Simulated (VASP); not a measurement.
A 71-atom supercell of TiO₂ (rutile) holds O vacancy in charge state +0. It is relaxed twice, once without spin polarisation (no moment) and once with the total moment held at 2 μB. Calculation: PBE GGA, VASP's PBE PAW potentials (set 64) (plane waves; VASP). Settings: PREC = Normal, LREAL = Auto, ISYM = 0, EDIFF = 1E-5, 400 eV cut-off, 1×1×1 Γ-centred mesh, Gaussian smearing of 0.050 eV, potentials Ti O.

The supercell is sampled at Γ alone, which is coarse: total energies, pressure and levels can be off, energies of defects by several tenths of an eV.

Problem. Which of the two states lies lower in this cell at Γ alone, and by how much?

Solution. The state with 2 μB lies lower, by 0.08 eV. These are energies extrapolated to zero smearing. In both runs the smearing leaves levels near the Fermi energy partly filled, so the run without spin polarisation isn't a true closed shell, and its smearing term (0.07 eV) is about as large as the difference. The difference is also less than the error that sampling at Γ alone can bring, so it doesn't settle the ground state. An open-shell state with zero total moment wasn't tried.

The cell is a supercell with a defect, built from TiO2 (rutile).
